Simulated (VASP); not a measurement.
# CaIn2Au: interstitial O from one void to a neighbouring one

How hard is this move in CaIn2Au: interstitial O from one void to a neighbouring one? Both ends are relaxed first, then a band of images between them. The start is a cell from a database of measured crystal structures.

Calculated with VASP 6.6.1; PBEsol; plane waves and PAW (Au, In, Ca_pv), in the first sound run; inputs show where later runs differ.

### 1. The host crystal

The structure is orthorhombic, space group Cmcm (No. 63). Conventional cell: a = 4.564 Å, b = 10.748 Å, c = 7.597 Å, α = 90.00°, β = 90.00°, γ = 90.00°. Au has 6 In at 2.82 to 2.85 Å and 3 Ca at 3.07 to 3.24 Å nearest. Nearest to In lie 3 Au at 2.82 to 2.85 Å and 2 In at 3.02 Å and 2 Ca at 3.30 Å. Nearest to Ca lie 3 Au at 3.07 to 3.24 Å and 4 In at 3.30 Å. Farther neighbours are not listed.

As a file:

```xyz
8
Lattice="2.2818 -5.3740 0.0000 2.2818 5.3740 0.0000 0.0000 0.0000 7.5969" Properties=species:S:1:pos:R:3 pbc="T T T"
Au    2.2818   -3.1000    1.8992
Au    2.2818    3.1000    5.6977
In    2.2818   -1.4598    7.2073
In    2.2818    1.4598    3.4088
In    2.2818    1.4598    0.3896
In    2.2818   -1.4598    4.1881
Ca    2.2818    4.5732    1.8992
Ca    2.2818   -4.5732    5.6977
```

### 2. Relax the host

Cell and atoms are relaxed first, so that later runs start from this functional's own cell.

File INCAR:

```
SYSTEM = CaIn2Au
PREC = Accurate
ENCUT = 400
EDIFF = 1E-06
NELM = 120
ISMEAR = 1
SIGMA = 0.15
LREAL = .FALSE.
ALGO = Normal
GGA = PS
NBANDS = 33
LASPH = .TRUE.
LORBIT = 11
LWAVE = .FALSE.
LCHARG = .FALSE.
KPAR = 3
IBRION = 2
NSW = 40
ISIF = 3
EDIFFG = -0.02
POTIM = 0.4
```

File POSCAR:

```
CaIn2Au
1.0
    2.2817500000     -5.3740000000      0.0000000000
    2.2817500000      5.3740000000      0.0000000000
    0.0000000000      0.0000000000      7.5969000000
Au In Ca
2 4 2
Direct
    0.7884300000      0.2115700000      0.2500000000
    0.2115700000      0.7884300000      0.7500000000
    0.6358200000      0.3641800000      0.9487100000
    0.3641800000      0.6358200000      0.4487100000
    0.3641800000      0.6358200000      0.0512900000
    0.6358200000      0.3641800000      0.5512900000
    0.0745100000      0.9254900000      0.2500000000
    0.9254900000      0.0745100000      0.7500000000
```

File KPOINTS:

```
Automatic mesh
0
Gamma
6 6 3
0 0 0
```

PAW data sets: Au, In and Ca_pv (PBE family, release 64).

Run with:

```
mpirun -np 3 vasp_std
```

Log:

```text
[banner, memory and clock lines left out]
running    3 mpi-ranks, on    1 nodes
 distrk:  each k-point on    1 cores,    3 groups
 distr:  one band on    1 cores,    1 groups

 POSCAR found type information on POSCAR AuInCa
 POSCAR found :  3 types and       8 ions
|                                                                             |
|               ----> ADVICE to this user running VASP <----                  |
|                                                                             |
|     You enforced a specific xc type in the INCAR file but a different       |
|     [... a line on the potential file left out ...]
|     I HOPE YOU KNOW WHAT YOU ARE DOING!                                     |
|                                                                             |

 LDA part: xc-table for (Slater+PW92), standard interpolation
 POSCAR, INCAR and KPOINTS ok, starting setup
 FFT: planning ... GRIDC
 FFT: planning ... GRID_SOFT
 FFT: planning ... GRID
 WAVECAR not read
 entering main loop
       N       E                     dE             d eps       ncg     rms          rms(c)
DAV:   1     0.442787552481E+03    0.44279E+03   -0.15381E+04  2017   0.158E+03
DAV:   2     0.684965674510E+02   -0.37429E+03   -0.36004E+03  1726   0.449E+02
DAV:   3    -0.236468904954E+02   -0.92143E+02   -0.86620E+02  2572   0.147E+02
DAV:   4    -0.305969068714E+02   -0.69500E+01   -0.67212E+01  2542   0.466E+01
DAV:   5    -0.307721050729E+02   -0.17520E+00   -0.17481E+00  2687   0.836E+00    0.125E+01
DAV:   6    -0.288396622587E+02    0.19324E+01   -0.14311E+01  2542   0.244E+01    0.695E+00
DAV:   7    -0.286454617032E+02    0.19420E+00   -0.13612E+00  2392   0.759E+00    0.390E+00
DAV:   8    -0.285757590908E+02    0.69703E-01   -0.36778E-01  2216   0.279E+00    0.870E-01
DAV:   9    -0.285587405645E+02    0.17019E-01   -0.10718E-01  2520   0.211E+00    0.529E-01
DAV:  10    -0.285592457493E+02   -0.50518E-03   -0.59431E-03  2280   0.381E-01    0.370E-01
DAV:  11    -0.285590479963E+02    0.19775E-03   -0.86222E-04  2432   0.147E-01    0.666E-02
DAV:  12    -0.285589992383E+02    0.48758E-04   -0.27303E-04  2408   0.851E-02    0.177E-02
DAV:  13    -0.285589989825E+02    0.25576E-06   -0.44644E-05  2576   0.334E-02    0.123E-02
DAV:  14    -0.285589991077E+02   -0.12517E-06   -0.22244E-06  1760   0.940E-03
   1 F= -.28558999E+02 E0= -.28559176E+02  d E =-.285590E+02
 curvature:   0.00 expect dE= 0.000E+00 dE for cont linesearch  0.000E+00
 trial: gam= 0.00000 g(F)=  0.204E-02 g(S)=  0.815E-02 ort = 0.000E+00 (trialstep = 0.100E+01)
 search vector abs. value=  0.102E-01
 bond charge predicted
       N       E                     dE             d eps       ncg     rms          rms(c)
DAV:   1    -0.285779003356E+02   -0.18901E-01   -0.50398E-01  2062   0.469E+00    0.621E-01
DAV:   2    -0.285694662100E+02    0.84341E-02   -0.33132E-02  2580   0.141E+00    0.272E-01
DAV:   3    -0.285679076242E+02    0.15586E-02   -0.32213E-03  2485   0.380E-01    0.154E-01
DAV:   4    -0.285673400896E+02    0.56753E-03   -0.11119E-03  2520   0.222E-01    0.343E-02
DAV:   5    -0.285673278486E+02    0.12241E-04   -0.19776E-04  2557   0.931E-02    0.293E-02
DAV:   6    -0.285673271124E+02    0.73619E-06   -0.19139E-05  2478   0.323E-02    0.106E-02
DAV:   7    -0.285673270853E+02    0.27115E-07   -0.11686E-06  1556   0.793E-03
   2 F= -.28567327E+02 E0= -.28567855E+02  d E =-.832798E-02
[...]
3 F= -.28571650E+02 E0= -.28572225E+02  d E =-.126510E-01
[...]
4 F= -.28573398E+02 E0= -.28573930E+02  d E =-.174752E-02
[...]
5 F= -.28573397E+02 E0= -.28573928E+02  d E =-.174684E-02
[...]
6 F= -.28573823E+02 E0= -.28574433E+02  d E =-.426256E-03
[...]
7 F= -.28574113E+02 E0= -.28574843E+02  d E =-.715967E-03
[...]
8 F= -.28574517E+02 E0= -.28575299E+02  d E =-.404036E-03
 trial-energy change:   -0.000404  1 .order   -0.000406   -0.000471   -0.000341
 step:   6.2085(harm=  6.2085)  dis= 0.01313  next Energy=   -28.574963 (dE=-0.850E-03)
 bond charge predicted
       N       E                     dE             d eps       ncg     rms          rms(c)
DAV:   1    -0.285718021931E+02    0.27150E-02   -0.12432E+00  2153   0.620E+00    0.243E-01
DAV:   2    -0.285752474085E+02   -0.34452E-02   -0.49691E-02  2244   0.157E+00    0.124E-01
DAV:   3    -0.285750771433E+02    0.17027E-03   -0.16067E-03  2760   0.273E-01    0.718E-02
DAV:   4    -0.285749590625E+02    0.11808E-03   -0.30915E-04  2274   0.906E-02    0.231E-02
DAV:   5    -0.285749531424E+02    0.59201E-05   -0.39788E-05  2565   0.353E-02    0.116E-02
DAV:   6    -0.285749525498E+02    0.59258E-06   -0.17276E-06  1531   0.896E-03
   9 F= -.28574953E+02 E0= -.28575866E+02  d E =-.839582E-03
 curvature:  -5.44 expect dE=-0.717E-03 dE for cont linesearch -0.474E-07
 trial: gam= 0.39065 g(F)=  0.250E-04 g(S)=  0.107E-03 ort = 0.204E-05 (trialstep = 0.262E+01)
 search vector abs. value=  0.207E-03
 reached required accuracy - stopping structural energy minimisation
```

Run time: 4.5 min. Hardware: 3 MPI ranks of Intel Xeon Platinum 8259CL at 2.50GHz (Skylake/Cascade Lake), shared host; peak memory 1 GiB.

The logs omit lines about the potential files and the build; timing stands in the text.

Parts of OUTCAR (step 2):

```text
ion  position               nearest neighbor table
   1  0.788  0.212  0.250-   3 2.82   6 2.82   4 2.85   5 2.85   4 2.85   5 2.85   7 3.07   7 3.24
                             7 3.24
   2  0.212  0.788  0.750-   4 2.82   5 2.82   3 2.85   6 2.85   3 2.85   6 2.85   8 3.07   8 3.24
                             8 3.24
   3  0.636  0.364  0.949-   1 2.82   2 2.85   2 2.85   6 3.02   5 3.02   7 3.30   7 3.30   5 3.44
                             5 3.44   8 3.46   8 3.55   8 3.55
   4  0.364  0.636  0.449-   2 2.82   1 2.85   1 2.85   5 3.02   6 3.02   8 3.30   8 3.30   6 3.44
                             6 3.44   7 3.46   7 3.55   7 3.55
   5  0.364  0.636  0.051-   2 2.82   1 2.85   1 2.85   4 3.02   3 3.02   8 3.30   8 3.30   3 3.44
                             3 3.44   7 3.46   7 3.55   7 3.55
   6  0.636  0.364  0.551-   1 2.82   2 2.85   2 2.85   3 3.02   4 3.02   7 3.30   7 3.30   4 3.44
                             4 3.44   8 3.46   8 3.55   8 3.55
   7  0.075  0.925  0.250-   1 3.07   1 3.24   1 3.24   3 3.30   6 3.30   3 3.30   6 3.30   5 3.46
                             4 3.46   4 3.55   5 3.55   4 3.55   5 3.55   8 4.12   8 4.12
   8  0.925  0.075  0.750-   2 3.07   2 3.24   2 3.24   4 3.30   5 3.30   4 3.30   5 3.30   6 3.46
                             3 3.46   6 3.55   3 3.55   6 3.55   3 3.55   7 4.12   7 4.12

  LATTYP: Found a base centered orthorhombic cell.
 ALAT       =     4.5635000000
 B/A-ratio  =     2.3552098170
 C/A-ratio  =     1.6647091049

 Subroutine GETGRP returns: Found  8 space group operations
 (whereof  4 operations were pure point group operations)

The static configuration has the point symmetry C_2h.
 The point group associated with its full space group is D_2h.

 Found     26 irreducible k-points:

   k-points           NKPTS =     26   k-points in BZ     NKDIM =     26   number of bands    NBANDS=     33

   dimension x,y,z NGX =    40 NGY =   40 NGZ =   50
   dimension x,y,z NGXF=    80 NGYF=   80 NGZF=  100

   ENCUT  =  400.0 eV  29.40 Ry    5.42 a.u.   9.52  9.52 12.39*2*pi/ulx,y,z

   NELECT =      50.0000    total number of electrons

 k-points in reciprocal lattice and weights: Automatic mesh
   0.00000000  0.00000000  0.00000000       0.009
   0.16666667 -0.00000000  0.00000000       0.037
   0.33333333 -0.00000000  0.00000000       0.037
   0.50000000 -0.00000000  0.00000000       0.019
   0.16666667  0.16666667  0.00000000       0.019
   0.33333333  0.16666667  0.00000000       0.037
   0.50000000  0.16666667  0.00000000       0.037
  -0.33333333  0.16666667  0.00000000       0.037
  -0.16666667  0.16666667  0.00000000       0.019
[...]
-0.33333333  0.33333333  0.33333333       0.037
   0.50000000  0.50000000  0.33333333       0.019

 average (electrostatic) potential at core
       1 -68.3222       2 -68.3222       3 -36.3358       4 -36.3358       5 -36.3358
       6 -36.3358       7 -45.1421       8 -45.1421

 E-fermi :   5.9090

 k-point     1 :       0.0000    0.0000    0.0000
  band No.  band energies     occupation
    ...
     21       3.2474      2.00000
     22       4.7611      2.00000
     23       5.1943      2.00000
     24       5.4889      2.00055
     25       5.6039      2.01430
     26       6.7205     -0.00000
     27       7.0253     -0.00000
     28       7.0634     -0.00000
     29       7.4038     -0.00000
     30       8.1076     -0.00000
    ...

 k-point     2 :       0.1667   -0.0000    0.0000
  band No.  band energies     occupation
    ...
     21       3.6077      2.00000
     22       4.3561      2.00000
     23       4.5281      2.00000
     24       5.2607      2.00000
     25       5.6676      2.04523
     26       6.0377     -0.00696
     27       6.5434     -0.00000
     28       7.2471     -0.00000
     29       7.3922     -0.00000
     30       7.7342     -0.00000
    ...

 k-point     3 :       0.3333   -0.0000    0.0000
  band No.  band energies     occupation
    ...
     22       3.7666      2.00000
     23       3.8103      2.00000
     24       4.6575      2.00000
     25       5.1580      2.00000
     26       5.7114      2.06859
     27       6.2519     -0.00571
     28       7.2291     -0.00000
     29       7.7082     -0.00000
     30       7.8700     -0.00000
     31       8.3938     -0.00000
    ...

  Total       -0.1156560      0.0279111     -0.0893078      0.0000000      0.0000000      0.0000000
  in kB       -0.9980979      0.2408699     -0.7707158      0.0000000      0.0000000      0.0000000
  external PRESSURE =      -0.5093146 kB  Pullay stress =       0.0000000 kB

  energy-cutoff  :      400.00
  volume of cell :      185.65
      direct lattice vectors                 reciprocal lattice vectors
     2.246960520 -5.394229687 -0.000000000     0.222522824 -0.092691641 -0.000000000
     2.246960520  5.394229687  0.000000000     0.222522824  0.092691641  0.000000000
     0.000000000 -0.000000000  7.658621553     0.000000000 -0.000000000  0.130571800

 POSITION                                       TOTAL-FORCE (eV/Angst)
 -----------------------------------------------------------------------------------
      2.24696     -3.08167      1.91466         0.000000     -0.006367     -0.000000
      2.24696      3.08167      5.74397         0.000000      0.006367      0.000000
      2.24696     -1.46048      7.27377         0.000000     -0.000706     -0.008816
      2.24696      1.46048      3.44446         0.000000      0.000706     -0.008816
      2.24696      1.46048      0.38485         0.000000      0.000706      0.008816
      2.24696     -1.46048      4.21416         0.000000     -0.000706      0.008816
      2.24696      4.60513      1.91466         0.000000      0.011279      0.000000
      2.24696     -4.60513      5.74397         0.000000     -0.011279     -0.000000
 -----------------------------------------------------------------------------------
    total drift:                               -0.000000     -0.000000      0.000000

  FREE ENERGIE OF THE ION-ELECTRON SYSTEM (eV)
  ---------------------------------------------------
  free  energy   TOTEN  =       -28.5749525498 eV

  energy  without entropy=      -28.5776916869  energy(sigma->0) =      -28.57586560

 reached required accuracy - stopping structural energy minimisation

 total charge
# of ion       s       p       d       tot
------------------------------------------
    1        0.675   0.440   8.628   9.742
    2        0.675   0.440   8.628   9.742
    3        1.251   1.377   0.146   2.774
    4        1.251   1.377   0.146   2.774
    5        1.251   1.377   0.146   2.774
    6        1.251   1.377   0.146   2.774
    7        0.219   6.164   0.460   6.843
    8        0.219   6.164   0.460   6.843
--------------------------------------------------
tot          6.789  18.716  18.760  44.265

[... 3 further parts left out ...]
```

CONTCAR:

```
CaIn2Au
   1.00000000000000
     2.2469605198034044   -5.3942296866075798   -0.0000000000000000
     2.2469605198034044    5.3942296866075798    0.0000000000000000
     0.0000000000000000   -0.0000000000000000    7.6586215527522956
  Au              In              Ca
     2     4     2
Direct
     0.7856449474460639    0.2143550525539361    0.2500000000000000
     0.2143550525539361    0.7856449474460639    0.7500000000000000
     0.6353742226981511    0.3646257773018490    0.9497497672011244
     0.3646257773018490    0.6353742226981511    0.4497497672011242
     0.3646257773018490    0.6353742226981511    0.0502502327988758
     0.6353742226981511    0.3646257773018490    0.5502502327988756
     0.0731430873334518    0.9268569126665482    0.2500000000000000
     0.9268569126665482    0.0731430873334518    0.7500000000000000
```

The k-mesh is coarse for a metal. The PAW data sets were made with PBE, which is usual practice but a small mismatch for other functionals. The data set In keeps the semicore shell frozen, which is cheaper and a little less accurate. The run keeps the 8 symmetry operations of its start, so it cannot find a distortion of lower symmetry.

Relaxation path:

```tsv
step	energy less that of the first step (eV)	largest force (eV/Å)	pressure (GPa)	volume (Å³)
1	0.0000	0.1093	-0.23	186.31
2	-0.0083	0.0882	-0.02	185.60
3	-0.0127	0.0651	0.29	184.70
4	-0.0144	0.0499	-0.06	185.65
5	-0.0144	0.0483	-0.08	185.67
6	-0.0148	0.0375	-0.04	185.54
7	-0.0151	0.0350	0.04	185.30
8	-0.0155	0.0276	0.01	185.40
9	-0.0160	0.0113	-0.05	185.65
```

```tsv
conventional cell, symmetrised	before	after	change
a (Å)	4.564	4.494	-1.5 %
b (Å)	10.748	10.788	+0.4 %
c (Å)	7.597	7.659	+0.8 %
volume (Å³/atom)	23.29	23.21	-0.4 %
```

The atoms that moved most (Å, as changes of fractional coordinates times the final cell):

```tsv
atom	dx	dy	dz	length
Au2	0.000	-0.030	0.000	0.030
Au1	0.000	0.030	0.000	0.030
Ca7	0.000	0.015	0.000	0.015
Ca8	0.000	-0.015	0.000	0.015
In5	0.000	-0.005	-0.008	0.009
In3	0.000	0.005	0.008	0.009
In4	0.000	-0.005	0.008	0.009
In6	0.000	0.005	-0.008	0.009
```

The relaxed structure:

```xyz
8
Lattice="2.2470 -5.3942 0.0000 2.2470 5.3942 0.0000 0.0000 0.0000 7.6586" Properties=species:S:1:pos:R:3 pbc="T T T"
Au    2.2470   -3.0817    1.9147
Au    2.2470    3.0817    5.7440
In    2.2470   -1.4605    7.2738
In    2.2470    1.4605    3.4445
In    2.2470    1.4605    0.3848
In    2.2470   -1.4605    4.2142
Ca    2.2470    4.6051    1.9147
Ca    2.2470   -4.6051    5.7440
```

Numbers from this step:

| Quantity | Value |
| --- | --- |
| electronic cycles | 61 |
| electrons | 50 |
| free energy (TOTEN) | -28.57 eV |
| energy at zero smearing | -28.58 eV |
| Fermi energy | 5.909 eV |
| metallic | yes |

The run ended after 9 ionic steps, 0.016 eV below its first step, once forces and stress met EDIFFG = -0.02.

(Part 1 of 4 ends here.)

[Lines on the potential files, build, host, timing and source positions are cut from VASP's logs without a mark.]

[Logs are printed without paths, hosts, clocks, repeated set-up lines and the standing remarks that a program may print on its own settings, such as how far it seeks lower states.]

[Hosts, paths, dates, database ids (printed as entryN), source tags and the programs' standing remarks are cut or masked in the printed files.]

[Runs that stopped without an error message from VASP are left out.]
